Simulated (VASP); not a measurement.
# Sb2Te2Pt in VASP: single point with HSE06

Aim: the single point of Sb2Te2Pt with HSE06.

All numbers are computed with VASP 6.6.1; they aren't measurements. Logs are shortened: lines on timing, memory, paths and dates and some standing lists are left out, and cuts for length are marked.

## 1. The cell of the first run

The cell holds a slab with vacuum, 5 atoms: a = 3.989 Å, b = 3.989 Å, c = 37.000 Å, α = 90.00°, β = 90.00°, γ = 120.00°.

## 2. Single point, HSE06

File POSCAR:

```
Sb2Te2Pt
1.0
    3.9894037117      0.0000000000      0.0000000000
   -1.9947018558      3.4549249603      0.0000000000
    0.0000000000      0.0000000000     37.0000000000
Pt Te Sb
1 2 2
Direct
    0.0000000000      0.0000000000      0.4439751998
    0.3333333333      0.6666666667      0.4803649139
    0.6666666667      0.3333333333      0.4069583511
    0.3333333333      0.6666666667      0.5930416489
    0.6666666667      0.3333333333      0.5482075259
```

File INCAR.step1:

```
SYSTEM = Sb2Te2Pt
PREC = Accurate
ENCUT = 520
EDIFF = 1E-5
ISMEAR = -1
SIGMA = 0.03
LREAL = .FALSE.
LASPH = .TRUE.
NELM = 60
ALGO = Normal
ISIF = 2
LWAVE = .TRUE.
LCHARG = .FALSE.
LDIPOL = .TRUE.
IDIPOL = 3
DIPOL = 0.5 0.5 0.495
GGA = PE
NBANDS = 24
LUSENCCL = .FALSE.
```

File INCAR.step2:

```
SYSTEM = Sb2Te2Pt
PREC = Accurate
ENCUT = 520
EDIFF = 1E-7
ISMEAR = -1
SIGMA = 0.03
LREAL = .FALSE.
LASPH = .TRUE.
NELM = 60
ALGO = Normal
ISIF = 2
LWAVE = .FALSE.
LCHARG = .FALSE.
LDIPOL = .TRUE.
IDIPOL = 3
DIPOL = 0.5 0.5 0.495
GGA = PE
LHFCALC = .TRUE.
HFSCREEN = 0.2079
PRECFOCK = Fast
ISTART = 1
NBANDS = 24
LUSENCCL = .FALSE.
```

File KPOINTS:

```
regular mesh
0
G
  3 3 1
  0 0 0
```

Potentials or basis: VASP PAW PBE potentials, release 64 (Pt, Te, Sb).

Command:

```console
> cat potpaw_PBE.64/Pt/POTCAR potpaw_PBE.64/Te/POTCAR potpaw_PBE.64/Sb/POTCAR > POTCAR
> cp INCAR.step1 INCAR
> mpirun -np 1 vasp_std > vasp.out
> cp INCAR.step2 INCAR
> mpirun -np 1 vasp_std > vasp.out
```

OUTCAR:

```text
SYSTEM = Sb2Te2Pt
   PREC = Accurate
   ENCUT = 520
   EDIFF = 1E-7
   ISMEAR = -1
   LREAL = .FALSE.
   LASPH = .TRUE.
   NELM = 60
   ISIF = 2
   GGA = PE
   LHFCALC = .TRUE.
   HFSCREEN = 0.2079
   PRECFOCK = Fast
   ISTART = 1

 ion  position               nearest neighbor table
   1  0.000  0.000  0.444-   2 2.67   2 2.67   2 2.67   3 2.68   3 2.68   3 2.68
   2  0.333  0.667  0.480-   1 2.67   1 2.67   1 2.67   5 3.41   5 3.41   5 3.41   3 3.56   3 3.56
                             3 3.56
   3  0.667  0.333  0.407-   1 2.68   1 2.68   1 2.68   2 3.56   2 3.56   2 3.56
   4  0.333  0.667  0.593-   5 2.84   5 2.84   5 2.84
   5  0.667  0.333  0.548-   4 2.84   4 2.84   4 2.84   2 3.41   2 3.41   2 3.41

  LATTYP: Found a hexagonal cell.
 ALAT       =     3.9894037117
 C/A-ratio  =     9.2745690018

  Lattice vectors:

 A1 = (   3.9894037117,   0.0000000000,   0.0000000000)
 A2 = (  -1.9947018558,   3.4549249603,   0.0000000000)
 A3 = (   0.0000000000,   0.0000000000,  37.0000000000)

Analysis of symmetry for initial positions (statically):
=====================================================================
 Subroutine PRICEL returns:
 Original cell was already a primitive cell.

 Routine SETGRP: Setting up the symmetry group for a
 hexagonal supercell.

 Subroutine GETGRP returns: Found  6 space group operations
 (whereof  6 operations were pure point group operations)
 out of a pool of 24 trial point group operations.

The static configuration has the point symmetry C_3v.

Analysis of symmetry for dynamics (positions and initial velocities):
=====================================================================
 Subroutine PRICEL returns:
 Original cell was already a primitive cell.

 Routine SETGRP: Setting up the symmetry group for a
 hexagonal supercell.

 Subroutine GETGRP returns: Found  6 space group operations
 (whereof  6 operations were pure point group operations)
 out of a pool of 24 trial point group operations.

The dynamic configuration has the point symmetry C_3v.

 Subroutine INISYM returns: Found  6 space group operations
 (whereof  6 operations are pure point group operations),
 and found     1 'primitive' translations

----------------------------------------------------------------------------------------

                                     Primitive cell

  volume of cell :     509.9743

  direct lattice vectors                    reciprocal lattice vectors
     3.989403712  0.000000000  0.000000000     0.250664027  0.144720944 -0.000000000
    -1.994701856  3.454924960  0.000000000     0.000000000  0.289441887  0.000000000
     0.000000000  0.000000000 37.000000000     0.000000000 -0.000000000  0.027027027

  length of vectors
     3.989403712  3.989403712 37.000000000     0.289441887  0.289441887  0.027027027

  position of ions in fractional coordinates (direct lattice)
     0.000000000  0.000000000  0.443975200
     0.333333333  0.666666667  0.480364914
     0.666666667  0.333333333  0.406958351
     0.333333333  0.666666667  0.593041649
     0.666666667  0.333333333  0.548207526

  ion indices of the primitive-cell ions
   primitive index   ion index
                 1           1
                 2           2
                 3           3
                 4           4
                 5           5

----------------------------------------------------------------------------------------

 KPOINTS: regular mesh

Automatic generation of k-mesh.
 Grid dimensions read from file:
 generate k-points for:    3    3    1

 Generating k-lattice:

  Cartesian coordinates                     Fractional coordinates (reciprocal lattice)
     0.083554676  0.048240315 -0.000000000     0.333333333  0.000000000  0.000000000
     0.000000000  0.096480629  0.000000000     0.000000000  0.333333333  0.000000000
     0.000000000 -0.000000000  0.027027027     0.000000000  0.000000000  1.000000000

  Length of vectors
     0.096480629  0.096480629  0.027027027

  Shift w.r.t. Gamma in fractional coordinates (k-lattice)
     0.000000000  0.000000000  0.000000000

 Subroutine IBZKPT returns following result:
 ===========================================

 Found      3 irreducible k-points:

 Following reciprocal coordinates:
            Coordinates               Weight
  0.000000  0.000000  0.000000      1.000000
  0.333333  0.000000  0.000000      6.000000
  0.333333  0.333333  0.000000      2.000000
   k-points           NKPTS =      3   k-points in BZ     NKDIM =      9   number of bands    NBANDS=     24
   number of dos      NEDOS =    301   number of ions     NIONS =      5
   total plane-waves  NPLWV = 252000
   dimension x,y,z NGX =    30 NGY =   30 NGZ =  280
   dimension x,y,z NGXF=    60 NGYF=   60 NGZF=  560
   ions per type =               1   2   2
   NGX,Y,Z   is equivalent  to a cutoff of  12.50, 12.50, 12.58 a.u.
   NGXF,Y,Z  is equivalent  to a cutoff of  25.00, 25.00, 25.16 a.u.
 SYSTEM =  Sb2Te2Pt
   PREC   = accura    normal or accurate (medium, high low for compatibility)
   ISTART =      1    job   : 0-new  1-cont  2-samecut
   ICHARG =      0    charge: 1-file 2-atom 10-const
   ISPIN  =      1    spin polarized calculation?
   LNONCOLLINEAR =      F non collinear calculations
   LSORBIT =      F    spin-orbit coupling
   LASPH  =      T    aspherical Exc in radial PAW
   ENCUT  =  520.0 eV  38.22 Ry    6.18 a.u.   7.42  7.42 68.80*2*pi/ulx,y,z
   NELM   =     60;   NELMIN=  2; NELMDL=  0     # of ELM steps
   EDIFF  = 0.1E-06   stopping-criterion for ELM
   LREAL  =      F    real-space projection
   EDIFFG = 0.1E-05   stopping-criterion for IOM
   NSW    =      0    number of steps for IOM
   IBRION =     -1    ionic relax: 0-MD 1-quasi-New 2-CG
   NFREE  =      0    steps in history (QN), initial steepest desc. (CG)
   ISIF   =      2    stress and relaxation
   ISYM   =      3    0-nonsym 1-usesym 2-fastsym
   POTIM  = 0.5000    time-step for ionic-motion
   TEBEG  =    0.0;   TEEND  =   0.0 temperature during run
   PSTRESS=    0.0 pullay stress
   NELECT =      32.0000    total number of electrons
   NUPDOWN=      -1.0000    fix difference up-down
   EMIN   =  10.00;   EMAX   =-10.00  energy-range for DOS
   EFERMI =   0.00;   METHOD = LEGACY
   ISMEAR =    -1;   SIGMA  =   0.03  broadening in eV -4-tet -1-fermi 0-gaus
   EFERMI_NEDOS =   21; number of points for ismear=-14 and -15
   IALGO  =     38    algorithm
   IMIX   =      1    mixing-type and parameters
     AMIX     =   0.40;   BMIX     =  1.00
     AMIX_MAG =   1.60;   BMIX_MAG =  1.00
  volume/ion in A,a.u.               =     101.99       688.30
  Fermi-wavevector in a.u.,A,eV,Ry     =   0.650542  1.229346  5.758053  0.423205
  Thomas-Fermi vector in A             =   1.719854
   LORBIT       =      0    0 simple, 1 ext, 2 COOP (PROOUT), +10 PAW based schemes
   GGA     = PE    functional components
   LHFCALC =     T    Hartree Fock is set to
   PRECFOCK=fast      Normal, Fast or Accurate (Low or Medium for compatibility)
   ENCUT4O =  -1.0   cutoff for four orbital integrals eV
   NKREDX  =     1    reduce k-point grid by
   NKREDY  =     1    reduce k-point grid by
   NKREDZ  =     1    reduce k-point grid by
   AEXX    =    0.2500 exact exchange contribution
   HFSCREEN=    0.2079 screening length (either q_TF or 0.3 A-1)
   HFSCREENC=   0.2079 screening length for correlation (either q_TF or 0.3 A-1)
   ENCUTFOCK=  -1.0 apply spherical cutoff to Coloumb kernel
   IVDW    =     0    specifies the selected vdW correction
   LEPSILON=     F    determine dielectric tensor
   LRPA    =     F    only Hartree local field effects (RPA)
 non-spin polarized calculation
  energy-cutoff  :      520.00
  volume of cell :      509.97
 maximum number of plane-waves:     13835
 NGX is ok and might be reduce to    30
  NGX = 18; NGY = 18; NGZ =168

 number of electron      31.9999999 magnetization

 dipolmoment           0.000000      0.000000      0.006044 electrons x Angstroem

 Free energy of the ion-electron system (eV)
  ---------------------------------------------------
  ext. energy  EPLUGINS =         0.00000000
  ---------------------------------------------------
  free energy    TOTEN  =       -25.95379848 eV

  energy without entropy =      -25.95376165  energy(sigma->0) =      -25.95378007

 E-fermi :  -0.8432     XC(G=0):  -2.5191

 val. band max:       -1.0893416590   @ k =   0.0000   0.0000   0.0000
 cond. band min:      -0.5432721701   @ k =   0.3333   0.0000   0.0000
 fundamental gap:      0.5460694889
 Fermi energy:        -0.8432094933

 k-point     1 :       0.0000    0.0000    0.0000
  band No.  band energies     occupation
      1     -16.3554      2.00000
      2     -14.9192      2.00000
      3     -13.8134      2.00000
      4      -9.4155      2.00000
      5      -7.8625      2.00000
      6      -7.8625      2.00000
[... 16 lines left out ...]
     23       2.8333      0.00000
     24       3.0520      0.00000

 k-point     2 :       0.3333    0.0000    0.0000
  band No.  band energies     occupation
      1     -15.1475      2.00000
      2     -14.0692      2.00000
      3     -13.3109      2.00000
      4      -9.6704      2.00000
      5      -8.2212      2.00000
      6      -7.4329      2.00000
[... 16 lines left out ...]
     23       3.7636      0.00000
     24       4.0988      0.00000

 k-point     3 :       0.3333    0.3333    0.0000
  band No.  band energies     occupation
      1     -14.2239      2.00000
      2     -13.9720      2.00000
      3     -11.5112      2.00000
      4     -11.2963      2.00000
      5      -8.3538      2.00000
      6      -7.8879      2.00000
[... 16 lines left out ...]
     23       5.6721      0.00000
     24       5.7331      0.00000

------------------------ aborting loop because EDIFF is reached ----------------------------------------

 vacuum level on the upper side and lower side of the slab       (xc-potential included)         0.041        -0.037

  FORCE on cell =-STRESS in cart. coord.  units (eV):
  Direction    XX          YY          ZZ          XY          YZ          ZX
  --------------------------------------------------------------------------------------
  -------------------------------------------------------------------------------------
  Total        3.1653041      3.1653041      0.6165712      0.0000000      0.0000000      0.0000000
  in kB        9.9443795      9.9443795      1.9370707      0.0000000      0.0000000      0.0000000
  external PRESSURE =       7.2752766 kB  Pullay stress =       0.0000000 kB

 VOLUME and BASIS-vectors are now :
 -----------------------------------------------------------------------------
  energy-cutoff  :      520.00
  volume of cell :      509.97
      direct lattice vectors                 reciprocal lattice vectors
     3.989403712  0.000000000  0.000000000     0.250664027  0.144720944 -0.000000000
    -1.994701856  3.454924960  0.000000000     0.000000000  0.289441887  0.000000000
     0.000000000  0.000000000 37.000000000     0.000000000 -0.000000000  0.027027027

 POSITION                                       TOTAL-FORCE (eV/Angst)
 -----------------------------------------------------------------------------------
      0.00000      0.00000     16.42708        -0.000000     -0.000000     -0.280062
     -0.00000      2.30328     17.77350        -0.000000      0.000000     -0.224044
      1.99470      1.15164     15.05746        -0.000000      0.000000      0.089007
     -0.00000      2.30328     21.94254         0.000000     -0.000000     -0.321675
      1.99470      1.15164     20.28368        -0.000000     -0.000000      0.736775
 -----------------------------------------------------------------------------------
    total drift:                                0.000000     -0.000000     -0.000135

  FREE ENERGIE OF THE ION-ELECTRON SYSTEM (eV)
  ---------------------------------------------------
  free  energy   TOTEN  =       -25.9537984822 eV

  energy  without entropy=      -25.9537616487  energy(sigma->0) =      -25.95378007

 vacuum level on the upper side and lower side of the slab         3.240         3.161
```

Wall time 4 min (1 × NVIDIA H100 80GB with 1 thread of AMD EPYC 7R13 (Zen 3), shared host); peak memory 1.4 GiB.

What came out:

| Quantity | Value |
| --- | --- |
| Free energy | -25.9538 eV |
| Largest force | 0.737 eV/Å |
| Band gap on the k mesh | 0.55 eV (least direct gap 1.86 eV) |

Forces on the atoms (eV/Å):
```
Pt   0.000  0.000 -0.280
Te   0.000  0.000 -0.224
Te   0.000  0.000  0.089
Sb   0.000  0.000 -0.322
Sb   0.000  0.000  0.737
```

Caveat: the k points lie up to 0.61 Å⁻¹ apart; the PAW data sets were made with another functional, which shifts forces and pressure a little; spin-orbit coupling is left out, which moves the levels of the heavy elements.
